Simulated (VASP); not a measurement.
Computed with PBEsol GGA, VASP's PBE PAW potentials (set 64) (plane waves; VASP).

Input for VASP

### INCAR
```
ALGO = Normal
EDIFF = 1E-6
EDIFFG = -0.02
ENCUT = 400
GGA = PS
IBRION = 2
ISIF = 3
ISMEAR = 0
LASPH = T
LCHARG = F
LMAXMIX = 4
LREAL = F
LWAVE = F
NELM = 100
NSW = 60
PREC = Accurate
SIGMA = 0.05
SYSTEM = MgBr2
```

**POSCAR**
```
MgBr2
1.0
  3.8226675992   0.0000000000   0.0000000000
 -1.9113337996   3.3105272372   0.0000000000
  0.0000000000   0.0000000000   6.4121209970
Mg Br
1 2
Cart
 -1.9113337996   3.3105272372   0.0000000000
 -0.0000019113   2.2070192616   1.4954455409
  1.9113357109   1.1035079756   4.9166754561
```

File KPOINTS:
```
Automatic mesh
0
Gamma
6 6 3
0 0 0
```

POTCAR, in this order: Mg Br (PBE.64 set). Program: vasp_std.

The run wrote:

**OUTCAR**
```
 ion  position               nearest neighbor table
   1  0.000  0.000  0.000-   2 2.67   3 2.67   2 2.67   3 2.67   3 2.67   2 2.67
   2  0.333  0.667  0.233-   1 2.67   1 2.67   1 2.67
   3  0.667  0.333  0.767-   1 2.67   1 2.67   1 2.67
  LATTYP: Found a hexagonal cell.
 ALAT       =     3.8226675992
 C/A-ratio  =     1.6773943406
 Subroutine PRICEL returns:
 Original cell was already a primitive cell.
 Subroutine GETGRP returns: Found 12 space group operations
The static configuration has the point symmetry D_3d.
The dynamic configuration has the point symmetry D_3d.
 Subroutine INISYM returns: Found 12 space group operations
 Subroutine IBZKPT returns following result:
 Found     17 irreducible k-points:

 Following reciprocal coordinates:
            Coordinates               Weight
  0.000000  0.000000  0.000000      1.000000
  0.166667  0.000000  0.000000      6.000000
  0.333333  0.000000  0.000000      6.000000
  0.500000  0.000000  0.000000      3.000000
  0.166667  0.166667  0.000000      6.000000
  0.333333  0.166667  0.000000     12.000000
  0.333333  0.333333  0.000000      2.000000
...
```

**OSZICAR**
```
       N       E                     dE             d eps       ncg     rms          rms(c)
DAV:   1     0.794429575478E+02    0.79443E+02   -0.55364E+03   408   0.869E+02
DAV:   2    -0.404485720177E+01   -0.83488E+02   -0.76524E+02   592   0.167E+02
DAV:   3    -0.100979480677E+02   -0.60531E+01   -0.60329E+01   500   0.533E+01
DAV:   4    -0.101594468735E+02   -0.61499E-01   -0.61472E-01   504   0.648E+00
DAV:   5    -0.101601822658E+02   -0.73539E-03   -0.73523E-03   508   0.702E-01    0.406E+00
DAV:   6    -0.998131968129E+01    0.17886E+00   -0.24279E-01   464   0.281E+00    0.247E+00
DAV:   7    -0.995007215038E+01    0.31248E-01   -0.13057E-01   472   0.211E+00    0.797E-01
DAV:   8    -0.994895490713E+01    0.11172E-02   -0.69142E-03   508   0.575E-01    0.552E-02
DAV:   9    -0.994895703512E+01   -0.21280E-05   -0.27147E-04   500   0.135E-01    0.483E-02
DAV:  10    -0.994896681211E+01   -0.97770E-05   -0.30720E-05   504   0.407E-02    0.225E-02
DAV:  11    -0.994896992481E+01   -0.31127E-05   -0.61741E-06   464   0.170E-02    0.483E-03
DAV:  12    -0.994897074248E+01   -0.81767E-06   -0.99647E-07   360   0.780E-03
   1 F= -.99489707E+01 E0= -.99489707E+01  d E =-.994897E+01
       N       E                     dE             d eps       ncg     rms          rms(c)
DAV:   1    -0.994951035393E+01   -0.54043E-03   -0.15353E-02   452   0.813E-01    0.771E-02
DAV:   2    -0.994929421555E+01    0.21614E-03   -0.31896E-04   500   0.135E-01    0.421E-02
DAV:   3    -0.994919955640E+01    0.94659E-04   -0.22520E-04   496   0.975E-02    0.150E-02
DAV:   4    -0.994919845064E+01    0.11058E-05   -0.81256E-06   468   0.216E-02    0.961E-03
DAV:   5    -0.994919773372E+01    0.71692E-06   -0.31221E-06   448   0.113E-02
   2 F= -.99491977E+01 E0= -.99491977E+01  d E =-.226991E-03
       N       E                     dE             d eps       ncg     rms          rms(c)
DAV:   1    -0.994985391754E+01   -0.65547E-03   -0.27072E-02   440   0.108E+00    0.103E-01
DAV:   2    -0.994947082044E+01    0.38310E-03   -0.56414E-04   500   0.180E-01    0.558E-02
DAV:   3    -0.994930378920E+01    0.16703E-03   -0.39769E-04   492   0.129E-01    0.200E-02
DAV:   4    -0.994930191183E+01    0.18774E-05   -0.14253E-05   464   0.287E-02    0.129E-02
DAV:   5    -0.994930097216E+01    0.93967E-06   -0.57267E-06   476   0.153E-02
   3 F= -.99493010E+01 E0= -.99493010E+01  d E =-.330230E-03
       N       E                     dE             d eps       ncg     rms          rms(c)
DAV:   1    -0.994979274048E+01   -0.49083E-03   -0.21685E-02   416   0.957E-01    0.960E-02
DAV:   2    -0.994952138382E+01    0.27136E-03   -0.64665E-04   472   0.207E-01    0.447E-02
DAV:   3    -0.994942707413E+01    0.94310E-04   -0.22056E-04   480   0.951E-02    0.157E-02
DAV:   4    -0.994942269499E+01    0.43791E-05   -0.13993E-05   476   0.282E-02    0.109E-02
DAV:   5    -0.994942198104E+01    0.71395E-06   -0.37545E-06   480   0.138E-02
   4 F= -.99494220E+01 E0= -.99494220E+01  d E =-.121009E-03
```

### OUTCAR
```
------------------------ aborting loop because EDIFF is reached ----------------------------------------
  FORCE on cell =-STRESS in cart. coord.  units (eV):
  Direction    XX          YY          ZZ          XY          YZ          ZX
  --------------------------------------------------------------------------------------
  Total        0.0066220      0.0066220      0.0138600      0.0000000      0.0000000      0.0000000
  in kB        0.1306037      0.1306037      0.2733579      0.0000000      0.0000000      0.0000000
  external PRESSURE =       0.1781885 kB  Pullay stress =       0.0000000 kB
  volume of cell :       81.23
      direct lattice vectors                 reciprocal lattice vectors
     3.813680619  0.000000000  0.000000000     0.262213882  0.151389256  0.000000000
    -1.906840310  3.302744284 -0.000000000     0.000000000  0.302778512 -0.000000000
    -0.000000000  0.000000000  6.449437093    -0.000000000  0.000000000  0.155052291
 POSITION                                       TOTAL-FORCE (eV/Angst)
 -----------------------------------------------------------------------------------
      0.00000      0.00000      0.00000         0.000000     -0.000000      0.000000
     -0.00000      2.20183      1.50464         0.000000     -0.000000     -0.018122
      1.90684      1.10091      4.94480        -0.000000      0.000000      0.018122
 -----------------------------------------------------------------------------------
    total drift:                                0.000000     -0.000000      0.000000
  FREE ENERGIE OF THE ION-ELECTRON SYSTEM (eV)
  ---------------------------------------------------
  free  energy   TOTEN  =        -9.9494219810 eV

  energy  without entropy=       -9.9494219810  energy(sigma->0) =       -9.94942198

 reached required accuracy - stopping structural energy minimisation
```
(Selected blocks of OUTCAR.)

### CONTCAR
```
MgBr2
   1.00000000000000
     3.8136806190683545    0.0000000000000000    0.0000000000000000
    -1.9068403095341773    3.3027442842008448   -0.0000000000000000
    -0.0000000000000000    0.0000000000000000    6.4494370926064821
  Mg              Br
     1     2
Direct
     0.0000000000000000    0.0000000000000000    0.0000000000000000
     0.3333330000000032    0.6666669999999968    0.2332974935676108
     0.6666669999999968    0.3333330000000032    0.7667025064323891
```

Without a dispersion term in the relaxation, distances and binding between the weakly bound layers, chains or molecules are unreliable, and so is what depends on them.

The structure comes from a computed database's MgBr2 entry (P-3m1); how it stands against other phases isn't given here. This run relaxes it. Symmetry was kept, so distortions that lower it aren't found. The start is the result of an earlier pass.
